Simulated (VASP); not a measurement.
# AgAu (P1) in VASP: relaxation of cell and atoms with PBE

Aim: the relaxation of cell and atoms of AgAu with PBE.

Everything below comes from runs of VASP 6.6.1. Logs are shortened: lines on timing, memory, paths and dates and some standing lists are left out, and cuts for length are marked.

### Step 1. The cell of the first run

The typed cell holds 4 atoms: a = 2.965 Å, b = 4.186 Å, c = 5.715 Å, α = 88.81°, β = 88.87°, γ = 89.13°.

### Step 2. Relaxation of cell and atoms, PBE

Input file INCAR:

```
SYSTEM = AgAu
ALGO = Normal ; EDIFF = 1E-7
EDIFFG = -0.025 ; ENCUT = 500
GGA = PE ; GGA_COMPAT = .FALSE.
IBRION = 2 ; ISIF = 3
ISMEAR = 0 ; LASPH = .TRUE.
LCHARG = .FALSE. ; LREAL = .FALSE.
LWAVE = .FALSE. ; NELM = 120
NELMIN = 4 ; NSW = 80
PREC = Accurate ; SIGMA = 0.2
```

Input file KPOINTS:

```
k-points
0
G
  8 6 4
  0 0 0
```

Input file POSCAR:

```
AgAu
1.0
   -2.9643547479     -0.0286792821     -0.0220874254
   -0.0317120735     -0.0428464072     -4.1851809898
   -0.0573585643     -5.7140065862     -0.0596849538
Ag Au
2 2
Direct
    1.0593173964     -0.0155481542      1.0324944540
    0.9007309322      0.0172833197      0.4970433291
    0.5681481643      0.5071788283      0.7420349782
    0.4718035071      0.4910860062      0.2284272387
```

Potentials or basis: VASP PAW PBE potentials, release 64 (Ag, Au).

Run with:

```
> cat potpaw_PBE.64/Ag/POTCAR potpaw_PBE.64/Au/POTCAR > POTCAR
> mpirun -np 1 vasp_std > vasp.out
```

OUTCAR:

```text
SYSTEM = AgAu
   EDIFF = 1E-7
   EDIFFG = -0.025
   ENCUT = 500
   GGA = PE
   IBRION = 2
   ISIF = 3
   ISMEAR = 0
   LASPH = .TRUE.
   LREAL = .FALSE.
   NELM = 120
   NELMIN = 4
   NSW = 80
   PREC = Accurate

 ion  position               nearest neighbor table
   1  0.059  0.984  0.032-   4 2.63   2 2.69   4 2.73   4 2.91   4 2.95   3 2.99   3 3.03   3 3.08
                             2 3.10   3 3.11
   2  0.901  0.017  0.497-   3 2.67   1 2.69   3 2.72   4 2.79   4 3.00   4 3.02   1 3.10   4 3.16
                             3 3.21   3 3.23
   3  0.568  0.507  0.742-   2 2.67   2 2.72   4 2.79   4 2.96   1 2.99   1 3.03   1 3.08   1 3.11
                             2 3.21   2 3.23
   4  0.472  0.491  0.228-   1 2.63   1 2.73   3 2.79   2 2.79   1 2.91   1 2.95   3 2.96   2 3.00
                             2 3.02   2 3.16

  LATTYP: Found a triclinic cell.
 ALAT       =     7.6753560956
 B/A-ratio  =     1.0622249348
 C/A-ratio  =     0.5453193822
 COS(alpha) =     0.0035484014
 COS(beta)  =     0.5549305254
 COS(gamma) =     0.7886235250

  Lattice vectors:

 A1 = (  -2.8752841101,   5.7281737113,   4.2227785182)
 A2 = (  -5.8713509315,   5.6566480220,   0.0155101030)
 A3 = (   0.0317120735,   0.0428464072,   4.1851809898)

Analysis of symmetry for initial positions (statically):
=====================================================================
 Subroutine PRICEL returns:
 Original cell was already a primitive cell.

 Routine SETGRP: Setting up the symmetry group for a
 triclinic supercell.

 Subroutine GETGRP returns: Found  1 space group operations
 (whereof  1 operations were pure point group operations)
 out of a pool of  2 trial point group operations.

The static configuration has the point symmetry C_1 .

Analysis of symmetry for dynamics (positions and initial velocities):
=====================================================================
 Subroutine PRICEL returns:
 Original cell was already a primitive cell.

 Routine SETGRP: Setting up the symmetry group for a
 triclinic supercell.

 Subroutine GETGRP returns: Found  1 space group operations
 (whereof  1 operations were pure point group operations)
 out of a pool of  2 trial point group operations.

The dynamic configuration has the point symmetry C_1 .

 Subroutine INISYM returns: Found  1 space group operations
 (whereof  1 operations are pure point group operations),
 and found     1 'primitive' translations

----------------------------------------------------------------------------------------

                                     Primitive cell

  volume of cell :      70.8717

  direct lattice vectors                    reciprocal lattice vectors
    -2.964354748 -0.028679282 -0.022087425    -0.337392845  0.003360486  0.002522099
    -0.031712074 -0.042846407 -4.185180990     0.001756639  0.002478571 -0.238976978
    -0.057358564 -5.714006586 -0.059684954     0.001680243 -0.175044001  0.001779307

  length of vectors
     2.964575758  4.185520444  5.714606160     0.337419006  0.238996287  0.175061108

  position of ions in fractional coordinates (direct lattice)
     0.059317396  0.984451846  0.032494454
     0.900730932  0.017283320  0.497043329
     0.568148164  0.507178828  0.742034978
     0.471803507  0.491086006  0.228427239

  ion indices of the primitive-cell ions
   primitive index   ion index
                 1           1
                 2           2
                 3           3
                 4           4

----------------------------------------------------------------------------------------

 KPOINTS: k-points

Automatic generation of k-mesh.
 Grid dimensions read from file:
 generate k-points for:    8    6    4

 Generating k-lattice:

  Cartesian coordinates                     Fractional coordinates (reciprocal lattice)
    -0.042174106  0.000420061  0.000315262     0.125000000  0.000000000  0.000000000
     0.000292773  0.000413095 -0.039829496     0.000000000  0.166666667  0.000000000
     0.000420061 -0.043761000  0.000444827     0.000000000  0.000000000  0.250000000

  Length of vectors
     0.042177376  0.039832714  0.043765277

  Shift w.r.t. Gamma in fractional coordinates (k-lattice)
     0.000000000  0.000000000  0.000000000

 Subroutine IBZKPT returns following result:
 ===========================================

 Found    100 irreducible k-points:

 Following reciprocal coordinates:
            Coordinates               Weight
  0.000000  0.000000  0.000000      1.000000
  0.125000  0.000000 -0.000000      2.000000
  0.250000  0.000000 -0.000000      2.000000
  0.375000 -0.000000 -0.000000      2.000000
  0.500000  0.000000 -0.000000      1.000000
 -0.000000  0.166667  0.000000      2.000000
[... 16 lines left out ...]
  0.125000  0.500000  0.000000      2.000000
  0.250000  0.500000  0.000000      2.000000
 [... further k-points ...]
   k-points           NKPTS =    100   k-points in BZ     NKDIM =    100   number of bands    NBANDS=     26
   number of dos      NEDOS =    301   number of ions     NIONS =      4
   total plane-waves  NPLWV =  32256
   dimension x,y,z NGX =    24 NGY =   32 NGZ =   42
   dimension x,y,z NGXF=    48 NGYF=   64 NGZF=   84
   ions per type =               2   2
   NGX,Y,Z   is equivalent  to a cutoff of  13.46, 12.71, 12.22 a.u.
   NGXF,Y,Z  is equivalent  to a cutoff of  26.92, 25.42, 24.44 a.u.
 SYSTEM =  AgAu
   PREC   = accura    normal or accurate (medium, high low for compatibility)
   ISTART =      0    job   : 0-new  1-cont  2-samecut
   ICHARG =      2    charge: 1-file 2-atom 10-const
   ISPIN  =      1    spin polarized calculation?
   LNONCOLLINEAR =      F non collinear calculations
   LSORBIT =      F    spin-orbit coupling
   LASPH  =      T    aspherical Exc in radial PAW
   ENCUT  =  500.0 eV  36.75 Ry    6.06 a.u.   5.41  7.63 10.42*2*pi/ulx,y,z
   NELM   =    120;   NELMIN=  4; NELMDL= -5     # of ELM steps
   EDIFF  = 0.1E-06   stopping-criterion for ELM
   LREAL  =      F    real-space projection
   EDIFFG = -.3E-01   stopping-criterion for IOM
   NSW    =     80    number of steps for IOM
   IBRION =      2    ionic relax: 0-MD 1-quasi-New 2-CG
   NFREE  =      1    steps in history (QN), initial steepest desc. (CG)
   ISIF   =      3    stress and relaxation
   ISYM   =      2    0-nonsym 1-usesym 2-fastsym
   POTIM  = 0.5000    time-step for ionic-motion
   TEBEG  =    0.0;   TEEND  =   0.0 temperature during run
   PSTRESS=    0.0 pullay stress
   NELECT =      44.0000    total number of electrons
   NUPDOWN=      -1.0000    fix difference up-down
   EMIN   =  10.00;   EMAX   =-10.00  energy-range for DOS
   EFERMI =   0.00;   METHOD = LEGACY
   ISMEAR =     0;   SIGMA  =   0.20  broadening in eV -4-tet -1-fermi 0-gaus
   EFERMI_NEDOS =   21; number of points for ismear=-14 and -15
   IALGO  =     38    algorithm
   IMIX   =      4    mixing-type and parameters
     AMIX     =   0.40;   BMIX     =  1.00
     AMIX_MAG =   1.60;   BMIX_MAG =  1.00
  volume/ion in A,a.u.               =      17.72       119.57
  Fermi-wavevector in a.u.,A,eV,Ry     =   1.396588  2.639168 26.537576  1.950457
  Thomas-Fermi vector in A             =   2.519927
   LORBIT       =      0    0 simple, 1 ext, 2 COOP (PROOUT), +10 PAW based schemes
   GGA     = PE    functional components
   LHFCALC =     F    Hartree Fock is set to
   AEXX    =    0.0000 exact exchange contribution
   IVDW    =     0    specifies the selected vdW correction
   LEPSILON=     F    determine dielectric tensor
   LRPA    =     F    only Hartree local field effects (RPA)
 conjugate gradient relaxation of ions
 non-spin polarized calculation
 Gauss-broadening in eV      SIGMA  =   0.20
  energy-cutoff  :      500.00
  volume of cell :       70.87
 maximum number of plane-waves:      1819
 NGX is ok and might be reduce to    24
   NGX = 11   NGY = 15   NGZ = 21

--------------------------------------- Ionic step        1  -------------------------------------------

 number of electron      44.0000008 magnetization

 Free energy of the ion-electron system (eV)
  ---------------------------------------------------
  ext. energy  EPLUGINS =         0.00000000
  ---------------------------------------------------
  free energy    TOTEN  =       -11.65494125 eV

  energy without entropy =      -11.62905953  energy(sigma->0) =      -11.64200039

------------------------ aborting loop because EDIFF is reached ----------------------------------------

  FORCE on cell =-STRESS in cart. coord.  units (eV):
  Direction    XX          YY          ZZ          XY          YZ          ZX
  --------------------------------------------------------------------------------------
  -------------------------------------------------------------------------------------
  Total        0.8684800      2.2921194      3.5358754     -0.2218027     -0.5081056     -0.8276753
  in kB       19.6335002     51.8173447     79.9346116     -5.0142350    -11.4866101    -18.7110383
  external PRESSURE =      50.4618188 kB  Pullay stress =       0.0000000 kB
[... 95 lines left out ...]
  FREE ENERGIE OF THE ION-ELECTRON SYSTEM (eV)
  ---------------------------------------------------
  free  energy   TOTEN  =       -11.8291567535 eV

  energy  without entropy=      -11.7973911396  energy(sigma->0) =      -11.81327395

[... ionic steps 4 to 18 ...]

--------------------------------------- Ionic step       19  -------------------------------------------

 number of electron      44.0000010 magnetization

------------------------ aborting loop because EDIFF is reached ----------------------------------------
[... 71 lines left out ...]
--------------------------------------- Ionic step       21  -------------------------------------------

 number of electron      44.0000007 magnetization

 Free energy of the ion-electron system (eV)
  ---------------------------------------------------
  ext. energy  EPLUGINS =         0.00000000
  ---------------------------------------------------
  free energy    TOTEN  =       -12.09539867 eV

  energy without entropy =      -12.07097289  energy(sigma->0) =      -12.08318578

 E-fermi :   8.2397     XC(G=0): -12.1901

 val. band max:        8.2074042937   @ k =  -0.0000   0.1667   0.0000
 cond. band min:       8.2414355328   @ k =   0.2500   0.5000   0.5000
 fundamental gap:      0.0340312391
 Fermi energy:         8.2396952744

 k-point     1 :       0.0000    0.0000    0.0000
  band No.  band energies     occupation
      1      -0.2334      2.00000
      2       1.9329      2.00000
      3       2.0897      2.00000
      4       2.5953      2.00000
      5       3.1064      2.00000
      6       3.3249      2.00000
[... 685 lines left out ...]
     25      10.7096      0.00000
     26      12.6081      0.00000

 [... further k-points ...]

------------------------ aborting loop because EDIFF is reached ----------------------------------------

  FORCE on cell =-STRESS in cart. coord.  units (eV):
  Direction    XX          YY          ZZ          XY          YZ          ZX
  --------------------------------------------------------------------------------------
  -------------------------------------------------------------------------------------
  Total       -0.0060002     -0.0034280     -0.0564013      0.0021680      0.0002460     -0.0088962
  in kB       -0.1346598     -0.0769327     -1.2657879      0.0486549      0.0055209     -0.1996531
  external PRESSURE =      -0.4924601 kB  Pullay stress =       0.0000000 kB
[... 19 lines left out ...]
  FREE ENERGIE OF THE ION-ELECTRON SYSTEM (eV)
  ---------------------------------------------------
  free  energy   TOTEN  =       -12.0953986659 eV

  energy  without entropy=      -12.0709728935  energy(sigma->0) =      -12.08318578

 reached required accuracy - stopping structural energy minimisation
```

It took 35 min on 1 thread of Oxide Virtual Turin-like, shared host; peak memory 0.29 GiB.

Results:

| Property | Result |
| --- | --- |
| Free energy | -12.0954 eV |
| Relaxed volume | 17.85 Å³/atom |
| Relaxed cell | a = 2.947 Å, b = 4.109 Å, c = 5.896 Å, α = 90.01°, β = 90.03°, γ = 89.98° |
| Space group after relaxing (to 0.1 Å) | P4/mmm (No. 123) |
| Energy gained by relaxing | 110.1 meV/atom |
| Ionic steps | 21 |
| Pressure after relaxing | 0.0 GPa |
| Largest force after relaxing | 0.024 eV/Å |
| Band gap on the k mesh | zero (bands 22 and 23 overlap by 4.20 eV) |

Forces in eV/Å, atoms in the order of the input:
```
Ag  -0.010  0.007 -0.006
Ag  -0.003  0.012  0.002
Au  -0.006 -0.004  0.004
Au   0.019 -0.015  0.000
```

Step by step:
| step | energy change (eV) | largest force (eV/Å) | pressure (GPa) | volume (Å³) |
| --- | --- | --- | --- | --- |
| 1 | 0.0000 | 1.5956 | 5.05 | 70.87 |
| 2 | -0.1652 | 0.5649 | -5.00 | 76.72 |
| 3 | -0.1742 | 0.7125 | -3.43 | 75.50 |
| 4 | -0.2945 | 0.4645 | -1.49 | 73.22 |
| 5 | -0.3483 | 0.3621 | 2.20 | 70.49 |
| 6 | -0.3754 | 0.2639 | -0.28 | 71.89 |
| 7 | -0.3754 | 0.2635 | -0.30 | 71.91 |
| 8 | -0.3884 | 0.2117 | -0.14 | 71.71 |
| 9 | -0.4071 | 0.2056 | 0.64 | 71.08 |
| 10 | -0.4148 | 0.1616 | -1.05 | 72.09 |
| 11 | -0.4148 | 0.1605 | -1.10 | 72.12 |
| 12 | -0.4208 | 0.1386 | -0.88 | 71.95 |
| 13 | -0.4287 | 0.1618 | -0.26 | 71.53 |
| 14 | -0.4289 | 0.1824 | -0.11 | 71.45 |
| 15 | -0.4328 | 0.1375 | 0.10 | 71.29 |
| 16 | -0.4363 | 0.1130 | 0.63 | 70.95 |
| 17 | -0.4382 | 0.0903 | -0.46 | 71.64 |
| 18 | -0.4383 | 0.0943 | -0.25 | 71.51 |
| 19 | -0.4396 | 0.0591 | -0.14 | 71.44 |
| 20 | -0.4403 | 0.0328 | 0.04 | 71.33 |
| 21 | -0.4405 | 0.0239 | -0.05 | 71.39 |

Final structure:
```
Ag Au
1.0
    -2.94692    0.00031    0.00161
    -0.00355    0.00050   -4.10859
     0.00201   -5.89627   -0.00003
Ag Au
2 2
Cartesian
  -2.9476 -0.0008 -4.1060
  0.0009 -2.9504 -0.0006
  -1.4700 -4.4204 -2.0543
  -1.4811 -1.4711 -2.0531
```

Levels at points of the mesh, in eV from the Fermi level:
| k point | band 18 | band 19 | band 20 | band 21 | band 22 | band 23 | band 24 | band 25 | band 26 |
| --- | --- | --- | --- | --- | --- | --- | --- | --- | --- |
| (0.00, 0.00, 0.00) | -3.05 | -2.33 | -2.16 | -2.16 | -0.72 | -0.33 | 1.59 | 6.32 | 8.76 |
| (0.50, 0.00, 0.00) | -2.19 | -2.19 | -1.69 | -0.71 | -0.33 | 1.34 | 1.35 | 4.72 | 7.14 |
| (0.00, 0.50, 0.00) | -2.77 | -2.56 | -2.47 | -2.31 | -2.20 | -0.53 | -0.43 | 2.16 | 4.17 |
| (0.50, 0.50, 0.00) | -2.31 | -2.20 | -1.69 | -0.53 | -0.43 | 2.16 | 4.17 | 4.51 | 5.52 |
| (0.00, 0.00, 0.50) | -3.07 | -2.98 | -2.98 | -2.48 | -2.48 | 4.47 | 4.48 | 4.50 | 4.50 |
| (0.50, 0.00, 0.50) | -2.77 | -2.54 | -2.54 | 0.06 | 0.06 | 0.13 | 0.13 | 8.31 | 8.32 |
| (0.00, 0.50, 0.50) | -2.58 | -2.52 | -2.52 | -2.37 | -2.36 | -1.83 | -1.83 | 7.46 | 7.47 |
| (0.50, 0.50, 0.50) | -2.86 | -2.27 | -2.27 | 2.36 | 2.37 | 2.37 | 2.38 | 2.47 | 2.47 |

Caveat: spin-orbit coupling is left out, which moves the levels of the heavy elements.

The gap in the log of VASP goes by the Fermi energy; the results here count the filled bands.